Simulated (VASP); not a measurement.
Consider the following.

```
CELL_PARAMETERS angstrom
      9.17585    -4.80660     0.00041
      9.17585     4.80660     0.00041
      6.65764     0.00000     7.93570
ATOMIC_POSITIONS crystal
  Ti 0.42750 0.42769 0.42343
  Al 0.17600 0.17600 0.17600
  Al 0.07400 0.07400 0.07400
  Al 0.32160 0.33055 0.32053
  Al 0.42600 0.42600 0.92600
  Al 0.17600 0.17600 0.67600
  Al 0.07400 0.07400 0.57400
  Al 0.32400 0.32400 0.82400
  Al 0.42600 0.92600 0.42600
  Al 0.17600 0.67600 0.17600
  Al 0.07400 0.57400 0.07400
  Al 0.32400 0.82400 0.32400
  Al 0.42600 0.92600 0.92600
  Al 0.17600 0.67600 0.67600
  Al 0.07922 0.57112 0.57657
  Al 0.32400 0.82400 0.82400
  Al 0.92600 0.42600 0.42600
  Al 0.67600 0.17600 0.17600
  Al 0.57400 0.07400 0.07400
  Al 0.82400 0.32400 0.32400
  Al 0.92600 0.42600 0.92600
  Al 0.67600 0.17600 0.67600
  Al 0.57150 0.07890 0.56904
  Al 0.82400 0.32400 0.82400
  Al 0.92600 0.92600 0.42600
  Al 0.67600 0.67600 0.17600
  Al 0.57774 0.56742 0.07779
  Al 0.82400 0.82400 0.32400
  Al 0.92600 0.92600 0.92600
  Al 0.67600 0.67600 0.67600
  Al 0.57400 0.57400 0.57400
  Al 0.82400 0.82400 0.82400
  O  0.22200 0.02800 0.37500
  O  0.02800 0.37500 0.22200
  O  0.27800 0.47200 0.12500
  O  0.12500 0.27800 0.47200
  O  0.47200 0.12500 0.27800
  O  0.37500 0.22200 0.02800
  O  0.22200 0.02800 0.87500
  O  0.02800 0.37500 0.72200
  O  0.27827 0.47585 0.62657
  O  0.12500 0.27800 0.97200
  O  0.47200 0.12500 0.77800
  O  0.37327 0.22831 0.52857
  O  0.22554 0.52267 0.37548
  O  0.02800 0.87500 0.22200
  O  0.27800 0.97200 0.12500
  O  0.12500 0.77800 0.47200
  O  0.46725 0.63020 0.27601
  O  0.37500 0.72200 0.02800
  O  0.22200 0.52800 0.87500
  O  0.02800 0.87500 0.72200
  O  0.27800 0.97200 0.62500
  O  0.12500 0.77800 0.97200
  O  0.47200 0.62500 0.77800
  O  0.37500 0.72200 0.52800
  O  0.72200 0.02800 0.37500
  O  0.53254 0.37637 0.21884
  O  0.77800 0.47200 0.12500
  O  0.62413 0.28222 0.46784
  O  0.97200 0.12500 0.27800
  O  0.87500 0.22200 0.02800
  O  0.72200 0.02800 0.87500
  O  0.52800 0.37500 0.72200
  O  0.77800 0.47200 0.62500
  O  0.62500 0.27800 0.97200
  O  0.97200 0.12500 0.77800
  O  0.87500 0.22200 0.52800
  O  0.72200 0.52800 0.37500
  O  0.52800 0.87500 0.22200
  O  0.77800 0.97200 0.12500
  O  0.62500 0.77800 0.47200
  O  0.97200 0.62500 0.27800
  O  0.87500 0.72200 0.02800
  O  0.72200 0.52800 0.87500
  O  0.52800 0.87500 0.72200
  O  0.77800 0.97200 0.62500
  O  0.62500 0.77800 0.97200
  O  0.97200 0.62500 0.77800
  O  0.87500 0.72200 0.52800
```
Cell charge -1.

Computed with PBE GGA, VASP's PBE PAW potentials (set 64) (plane waves; VASP 6.6.1). Run with PREC = Normal, LREAL = Auto, ISYM = 0, NELECT = 386.0, EDIFF = 1E-5, 400 eV cut-off, 1×1×1 Γ-centred mesh, Gaussian smearing of 0.050 eV, potentials Ti Al O.

At this cut-off the stress carries a Pulay error, which pulls relaxed volumes low. The cell is charged, with a uniform compensating background. The supercell is sampled at Γ alone, which is coarse: total energies, pressure and levels can be off, energies of defects by several tenths of an eV.

Q: The ions are relaxed. What does this cell relax into?

A: 
```
CELL_PARAMETERS angstrom
      9.17585    -4.80660     0.00041
      9.17585     4.80660     0.00041
      6.65764     0.00000     7.93570
ATOMIC_POSITIONS crystal
  Ti 0.42843 0.42857 0.42806
  Al 0.17595 0.17634 0.17583
  Al 0.07408 0.07424 0.07395
  Al 0.32533 0.32550 0.32522
  Al 0.42518 0.42714 0.92690
  Al 0.17591 0.17493 0.67690
  Al 0.07563 0.07317 0.57394
  Al 0.32321 0.32338 0.82636
  Al 0.42701 0.92714 0.42498
  Al 0.17476 0.67726 0.17567
  Al 0.07294 0.57428 0.07548
  Al 0.32323 0.82675 0.32293
  Al 0.42666 0.92635 0.92561
  Al 0.17459 0.67509 0.67894
  Al 0.07282 0.57421 0.57487
  Al 0.32430 0.82360 0.82397
  Al 0.92692 0.42533 0.42676
  Al 0.67710 0.17609 0.17453
  Al 0.57414 0.07583 0.07283
  Al 0.82634 0.32341 0.32299
  Al 0.92592 0.42681 0.92593
  Al 0.67913 0.17466 0.67482
  Al 0.57520 0.07284 0.57383
  Al 0.82426 0.32445 0.82328
  Al 0.92616 0.92606 0.42645
  Al 0.67494 0.67934 0.17424
  Al 0.57408 0.57541 0.07235
  Al 0.82350 0.82435 0.32407
  Al 0.92615 0.92631 0.92597
  Al 0.67604 0.67610 0.67566
  Al 0.57321 0.57324 0.57297
  Al 0.82405 0.82409 0.82365
  O  0.22221 0.02877 0.37432
  O  0.02842 0.37476 0.22200
  O  0.27717 0.47197 0.12599
  O  0.12608 0.27746 0.47172
  O  0.47188 0.12624 0.27706
  O  0.37455 0.22238 0.02838
  O  0.22125 0.02805 0.87565
  O  0.02748 0.37457 0.72210
  O  0.26047 0.47553 0.64371
  O  0.12368 0.27846 0.97373
  O  0.47138 0.12533 0.77826
  O  0.37570 0.21016 0.53173
  O  0.21018 0.53227 0.37539
  O  0.02783 0.87602 0.22105
  O  0.27825 0.97407 0.12346
  O  0.12521 0.77870 0.47119
  O  0.47541 0.64428 0.26002
  O  0.37443 0.72252 0.02711
  O  0.22121 0.52988 0.87813
  O  0.02868 0.87491 0.72215
  O  0.27753 0.96879 0.62599
  O  0.12445 0.77914 0.97209
  O  0.47195 0.62472 0.77811
  O  0.37454 0.72175 0.52765
  O  0.72234 0.02760 0.37418
  O  0.53198 0.37592 0.20971
  O  0.77841 0.47157 0.12491
  O  0.64397 0.26043 0.47530
  O  0.97379 0.12389 0.27806
  O  0.87586 0.22143 0.02765
  O  0.72232 0.02877 0.87462
  O  0.52785 0.37466 0.72139
  O  0.77830 0.47205 0.62441
  O  0.62623 0.27772 0.96840
  O  0.97233 0.12455 0.77883
  O  0.87830 0.22128 0.52954
  O  0.72147 0.52800 0.37430
  O  0.52969 0.87853 0.22094
  O  0.77901 0.97245 0.12423
  O  0.62464 0.77841 0.47170
  O  0.96858 0.62635 0.27738
  O  0.87479 0.72248 0.02838
  O  0.72219 0.52854 0.87364
  O  0.52837 0.87409 0.72183
  O  0.78140 0.96652 0.62695
  O  0.62722 0.78151 0.96602
  O  0.96643 0.62729 0.78116
  O  0.87397 0.72227 0.52815
```
Cell charge -1.

Q: How much energy does the relaxation gain?

A: The energy (σ→0) changes by -19.3 meV/atom, in 14 ionic steps.

| step | E(σ→0) (eV) | max force (eV/Å) | pressure (GPa) | volume (Å³) |
|---|---|---|---|---|
| 1 | -588.6344 | 4.399 | 1.42 | 699.98 |
| 2 | -589.8404 | 1.603 | -0.40 | 699.98 |
| 3 | -589.9178 | 0.875 | -0.24 | 699.98 |
| 4 | -590.1026 | 0.450 | -0.49 | 699.98 |
| 5 | -590.1044 | 0.368 | -0.47 | 699.98 |
| 6 | -590.1518 | 0.168 | -0.54 | 699.98 |
| 7 | -590.1522 | 0.153 | -0.54 | 699.98 |
| 8 | -590.1653 | 0.094 | -0.57 | 699.98 |
| 9 | -590.1654 | 0.106 | -0.57 | 699.98 |
| 10 | -590.1706 | 0.058 | -0.57 | 699.98 |
| 11 | -590.1712 | 0.074 | -0.58 | 699.98 |
| 12 | -590.1736 | 0.034 | -0.57 | 699.98 |
| 13 | -590.1736 | 0.037 | -0.57 | 699.98 |
| 14 | -590.1745 | 0.023 | -0.57 | 699.98 |

The cell is a supercell with a defect, built from Al2O3 (corundum): Ti_Al, charge -1. The run is not spin-polarised, so no state with unpaired spins was tried.
